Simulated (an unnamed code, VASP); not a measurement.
**Hf2CF2: VASP beside the unnamed code**

Aim: how closely do two programs agree when they are given the same cell, functional and k mesh? The cell is taken from a series of runs on this material, whose earlier steps may have relaxed, scaled, displaced or heated it; both programs get it as it stands.

Calculated with the unnamed code; plane waves, with VASP 6.6.1 beside it; PBEsol.

## Step 1: The structure

The cell holds 5 atoms: 1 C, 2 Hf and 2 F. Cell: a = 3.235 Å, b = 3.235 Å, c = 33.200 Å, α = 90.0°, β = 90.0°, γ = 120.0°. Vacuum lies along c.

## Step 2: unnamed code: zone-centre phonons, PBEsol

The unnamed code runs on its PAW soft_1 files.

Second derivatives magnify differences that forces hide, and they need a tight electronic threshold.

File input.yaml:

```yaml
crystal:
  lattice:
    - [3.234635814, 0.0, 0.0]
    - [-1.617317907, 2.801276787, 0.0]
    - [0.0, 0.0, 33.2]
  atoms:
    - { symbol: C, position: [0.0, 0.0, 0.3012048193] }
    - { symbol: Hf, position: [0.3333333333, 0.6666666667, 0.3372488151] }
    - { symbol: Hf, position: [0.6666666667, 0.3333333333, 0.2651608235] }
    - { symbol: F, position: [0.6666666667, 0.3333333333, 0.3773774124] }
    - { symbol: F, position: [0.3333333333, 0.6666666667, 0.2250322262] }
  periodic: [true, true, false]
kpoints:
  mp_grid: { grid: [12, 12, 1] }
hamiltonian:
  xc: pbesol
  pseudopotentials: { kind: paw, paw: { folder: soft_1 }, xc_functional: pbe }
scf:
  occupations: { method: methfessel_paxton, width: 0.2 }
output:
  eigenvalues: true
phonons:
  method: dfpt
```

On the command line:

```bash
$ dft run input.yaml --threads 4 --pin off --max-ram 16384MiB --backend cpu --events-out ev --progress --plain --runs-dir out
```

Numbers of over 12 decimals in the logs are rounded to 6 here.

The program printed:

```text
Warning: crystal.symmetry: narrowed to the stabiliser of the run's FFT grids — unitary ops 12 → 6. A phonons.method: dfpt run fills in the rows of the dynamical matrix that it does not solve by its symmetry operations, which is exact only for operations that map its FFT grids onto themselves: filled in by any other, the frequencies could depend on the order in which like atoms are typed, or, by more than the grids' own error, on where the crystal sits among the grids' points. Excluded: 6 operations. The run can therefore solve more perturbations, solve them on more k-points, or both, and cost more. [rest of the remark cut]
Engine: dft, aarch64-unknown-linux-gnu
Pseudopotentials: kind: paw
Pseudopotential: C, paw, valence charge 4, recommended cutoff 420 eV (normal), soft_1/C.paw
Pseudopotential: Hf, paw, valence charge 26, recommended cutoff 420 eV (normal), soft_1/Hf.paw
Pseudopotential: F, paw, valence charge 7, recommended cutoff 420 eV (normal), soft_1/F.paw
Functional definition: PBEsol
  exchange = pbesol_x
  correlation = pbesol_c
Crystal: 5 atoms, lattice volume = 300.829 Å³
Basis set: ecut = 420 eV, 6003 PW (Γ), exchange–correlation on 48×48×450 points (8 copies of the dense FFT grid, shifted against one another)
Bands: 42, of which v1, the nominal top of the filled ones, is band 35 counted from 1 (34 counted from 0)
Symmetry: 12 space group operations
k-points: 43 of 144 (irreducible under 2 space group operations, time reversal used)
Non-local potential: C, projectors of the file, l = 0: 2, l = 1: 2, l = 2: 1
Non-local potential: Hf, projectors of the file, l = 0: 3, l = 1: 2, l = 2: 2, l = 3: 3
Non-local potential: F, projectors of the file, l = 0: 2, l = 1: 2, l = 2: 1
PAW form: soft (Blöchl's): semilocal exchange-correlation on the pseudo side does not see the compensation charge
PAW frozen core: C, regenerated for the run's functional, and the local potential with it (the file was generated under x = pbe(κ = 0.804, μ = 0.219515), c = pbe(β = 0.066725))
PAW frozen core: Hf, regenerated for the run's functional, and the local potential with it (the file was generated under x = pbe(κ = 0.804, μ = 0.219515), c = pbe(β = 0.066725))
PAW frozen core: F, regenerated for the run's functional, and the local potential with it (the file was generated under x = pbe(κ = 0.804, μ = 0.219515), c = pbe(β = 0.066725))
PAW one-centre angular grid: C, 110 points (default); XC on 64 Gauss nodes
PAW one-centre angular grid: Hf, 590 points (default); XC on 64 Gauss nodes
PAW one-centre angular grid: F, 110 points (default); XC on 64 Gauss nodes
Initial density: superposition of atomic densities (neutral atoms: chi_scale 0, normalization atom)
Initial wavefunctions: pseudopotential atomic-orbital guess
Functional: x = pbesol(κ = 0.804, μ = 0.123457), c = pbesol(β = 0.046)
SCF iter   1: F=—  HF=-33055.436256 eV  |F-HF|=—  |Δ(HF+E_count)|=         —  Δρ=5.51e-2  dr2=1.78e1  ethr=3.10e-3  ⟨swp⟩=11.0  Hψ=10843  notcnv=0
preconditioner: auto → LDOS  [metal: Δε(μ)=0.077 eV  Ē_g=17.574 eV  σ=0.200 eV  W_gap=0.31  n_scr=22 (ndim 8)  ℏωp=17.4 eV  f_vac=0.770  D(μ)=0.77/eV (n_scr^D=6)  β→1.0]
SCF iter   2: F=—  HF=-33060.085509 eV  |F-HF|=—  |Δ(HF+E_count)|=    4.65e0  S|Δr|=    0.00e0  Δρ=9.14e-2  dr2=3.85e1  ethr=3.10e-3  ⟨swp⟩=7.3  Hψ=5485  notcnv=0  defer=70
SCF iter   3: F=—  HF=-33051.535867 eV  |F-HF|=—  |Δ(HF+E_count)|=    8.55e0  S|Δr|=    0.00e0  Δρ=3.26e-2  dr2=3.55e0  ethr=3.10e-3  ⟨swp⟩=5.7  Hψ=5016  notcnv=0  defer=65
SCF iter   4: F=—  HF=-33050.713606 eV  |F-HF|=—  |Δ(HF+E_count)|=   8.22e-1  S|Δr|=    0.00e0  Δρ=8.18e-3  dr2=2.17e-1  ethr=3.10e-3  ⟨swp⟩=3.4  Hψ=4013  notcnv=0  defer=74
SCF iter   5: F=—  HF=-33050.671275 eV  |F-HF|=—  |Δ(HF+E_count)|=   4.23e-2  S|Δr|=    0.00e0  Δρ=3.65e-3  dr2=3.81e-2  ethr=3.10e-4  ⟨swp⟩=2.5  Hψ=3782  notcnv=0  defer=74
SCF iter   6: F=—  HF=-33050.658296 eV  |F-HF|=—  |Δ(HF+E_count)|=   1.30e-2  S|Δr|=    0.00e0  Δρ=1.01e-3  dr2=2.65e-3  ethr=5.44e-5  ⟨swp⟩=3.3  Hψ=3928  notcnv=0  defer=74
SCF iter   7: F=—  HF=-33050.657700 eV  |F-HF|=—  |Δ(HF+E_count)|=   5.96e-4  S|Δr|=    0.00e0  Δρ=2.39e-4  dr2=1.31e-4  ethr=3.78e-6  ⟨swp⟩=3.3  Hψ=4832  notcnv=0  defer=74
SCF iter   8: F=—  HF=-33050.657732 eV  |F-HF|=—  |Δ(HF+E_count)|=   3.21e-5  S|Δr|=    0.00e0  Δρ=1.27e-4  dr2=4.30e-5  ethr=1.88e-7  ⟨swp⟩=4.0  Hψ=5068  notcnv=0  defer=74
SCF iter   9: F=—  HF=-33050.657710 eV  |F-HF|=—  |Δ(HF+E_count)|=   2.22e-5  S|Δr|=    0.00e0  Δρ=3.07e-5  dr2=1.77e-6  ethr=6.14e-8  ⟨swp⟩=2.9  Hψ=3734  notcnv=0  defer=74
SCF iter  10: F=—  HF=-33050.657549 eV  |F-HF|=—  |Δ(HF+E_count)|=   1.61e-4  S|Δr|=    0.00e0  Δρ=1.60e-5  dr2=4.85e-7  ethr=2.53e-9  ⟨swp⟩=4.5  Hψ=5222  notcnv=0  defer=74
SCF iter  11: F=—  HF=-33050.657549 eV  |F-HF|=—  |Δ(HF+E_count)|=   3.96e-7  S|Δr|=    0.00e0  Δρ=2.42e-6  dr2=1.46e-8  ethr=6.93e-10  ⟨swp⟩=3.6  Hψ=3228  notcnv=0  defer=74
SCF iter  12: F=—  HF=-33050.657549 eV  |F-HF|=—  |Δ(HF+E_count)|=   7.43e-8  S|Δr|=    0.00e0  Δρ=5.73e-7  dr2=4.74e-10  ethr=2.08e-11  ⟨swp⟩=5.9  Hψ=5144  notcnv=2  defer=74
SCF iter  13: F=—  HF=-33050.657549 eV  |F-HF|=—  |Δ(HF+E_count)|=   1.19e-8  S|Δr|=    0.00e0  Δρ=1.18e-7  dr2=3.30e-11  ethr=1.00e-12  ⟨swp⟩=5.8  Hψ=5120  notcnv=2  defer=74
SCF iter  14: F=—  HF=-33050.657549 eV  |F-HF|=—  |Δ(HF+E_count)|=  5.09e-10  S|Δr|=    0.00e0  Δρ=5.24e-8  dr2=1.21e-11  ethr=1.00e-12  ⟨swp⟩=16.3  Hψ=32676  notcnv=2
SCF iter  15: F=-33050.657549 eV  HF=-33050.657549 eV  |F-HF|=2.18e-10  |Δ(HF+E_count)|=  1.96e-10  S|Δr|=    0.00e0  Δρ=1.07e-8  dr2=3.86e-13  ethr=1.00e-12  ⟨swp⟩=6.5  Hψ=19376  notcnv=0
SCF 1 converged in 15 iterations: F = -33050.657549 eV  dr2 = 3.86e-13
  Residual-converged pass: ⟨swp⟩=3.6  Hψ=2436  notcnv=2  max |occ|·‖R‖ = 2.1e-8 eV (tolerance 1.0e-8 eV)  dr2=3.86e-13  dr2_onsite=1.81e-13  max |Δocc| = 2.4e-13
  greatest PAW one-centre occupation: 0.998 electrons in one spin orbital (limit 2), on the Hf atom at site 2 (counted from 0), in its partial waves of l = 3
DFPT response loops at Γ: preconditioner auto → none (partly filled bands, converged f_vac=0.782); β = 0.50; Broyden in place of MSR1
SCF converged after 15 iterations
Stability not checked: this state was not tested for a lower state beside it, because cold or Methfessel-Paxton smearing, or corrected tetrahedra, fill the levels in a way that the test cannot read (fill_not_monotonic; see scf.lower_state_search)
Free energy (F): -33050.657549 eV
Harris-Foulkes:  -33050.657549 eV  (|F-HF|=2.18e-10)
Internal energy: -33050.656116 eV  (E = F + TS)
E sigma→0 (E₀):  -33050.657191 eV
Entropy (-TS):   -0.001433 eV (-0.287 meV/atom)
Fermi energy:    -3.655001 eV
--- Per-component energies (eV) ---
  E_band       = -1475.747428
  E_kinetic    = 1302.656778
  E_local      = -330473.566695  (includes V_loc(G=0)·N_el)
  E_nonlocal   = 332.464933
  E_hartree    = 164203.367402
  E_xc         = -729.552579
  E_vxc        = -765.621741  (∫ρ·V_xc dr)
  E_paw        = -15645.690585  (= ΣΔE_a)
  E_vpaw       = -278.417269  (= ΣTr[D̂ρ^β])
  E_aug_tail   = 0.001696  (compensation charges beyond the density's cutoff)
  E_ewald      = 147957.054837
  E_core_change = 2.608098  (= ΣΔE_core)
  E_smearing   = -0.001433  (= −TS)
  E_closure    = -0.000000  (closes the sum)
  Σ components = -33050.657549   (vs F -33050.657549, Δ=0.00e0)
--- Band table (eV; the first three rows and the last of 43) ---
  k-point 0: bands = [... 31 lower, -8.5535, -7.0202, -7.0202, -3.3861, -3.3861, -3.0536, -2.1671, -2.0072, ... 3 higher]
  k-point 1: bands = [... 31 lower, -8.4752, -7.2726, -7.0411, -3.7161, -3.2153, -2.9966, -1.9433, -1.8821, ... 3 higher]
  k-point 2: bands = [... 31 lower, -8.2971, -7.7897, -7.0781, -4.3591, -2.8197, -2.7259, -1.7744, -1.5793, ... 3 higher]
  k-point 42: bands = [... 31 lower, -8.6032, -8.0419, -7.5307, -3.6581, -3.6436, -0.6025, -0.5992, -0.4973, ... 3 higher]
  ° read free of the cell's end (the report's vacuum.weakly_bound_levels)
--- Phonons (Γ-DFPT): 10 representative perturbations + reference, on 43 of 144 k-points (Σ response iterations 53) ---
  ASR residual: 2.136e-5 → 0.000e0 eV/Å²; symmetrization residual: 3.948e-6 eV/Å²
  The last average, over the group as it would stand without the narrowing to the FFT grids, took up to 9.249e-7 eV/Å² of the zone centre's force constants
  ASR residual per site (eV/Å²): 2.01e-5 8.08e-6 8.87e-6 6.11e-6 2.14e-5
  Γ frequencies (cm⁻¹): 0.00 0.00 0.00 133.63 133.63 188.68 210.29 210.29 223.25 223.25 396.00 396.25 617.30 686.19 686.19
  non-analytic LO–TO correction: not included (Born effective charges unavailable; polar crystals: no LO–TO splitting at Γ)
```

It took 2.9 min on 4 threads of Arm Neoverse V2, shared host; peak memory 2 GiB.

In the SCF lines HF is the Harris–Foulkes energy and dr2 the Hartree energy of the density residual, in eV; the loop may stop once dr2 is under the threshold and the program's other checks hold. Hψ counts applications of the Hamiltonian.

[end of part 1 of 3]

[Lines on the potential files, build, host, timing and source positions are cut from VASP's logs without a mark.]

[Logs are printed without paths, hosts, clocks, repeated set-up lines and the standing remarks that a program may print on its own settings, such as how far it seeks lower states.]

[Hosts, paths, dates, database ids (printed as entryN), source tags and the programs' standing remarks are cut or masked in the printed files.]

[VASP runs that did not converge can be left out without a line of their own.]
